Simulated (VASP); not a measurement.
Consider the following.

```
BaF2
1.0
    0.00000     3.03674     3.08072
    3.10510     0.00000     3.08072
    3.10510     3.03674     0.00000
Ba F
1 2
Direct
  0.00000   0.00000   0.00000
  0.25000   0.25000   0.25000
  0.74590   0.75410   0.75410
```

Computed with PBE GGA, VASP's PBE PAW potentials (set 64) (plane waves; VASP). Run with 520 eV cut-off, 6×6×6 Γ-centred mesh, Gaussian smearing of 0.050 eV, potentials Ba_sv F.

Problem. Predict the energy per atom (σ→0), pressure, largest force.

Solution. 
The energy per atom (σ→0) comes out as -5.691 eV/atom and the pressure comes out as 4.11 GPa. The largest force is 0.00342 Ry/bohr.

The absolute energy has meaning only against runs of the same code, potentials and settings.

The compound is BaF2 in the fluorite structure. The cell was not relaxed at this level, atoms are displaced from their ideal sites.
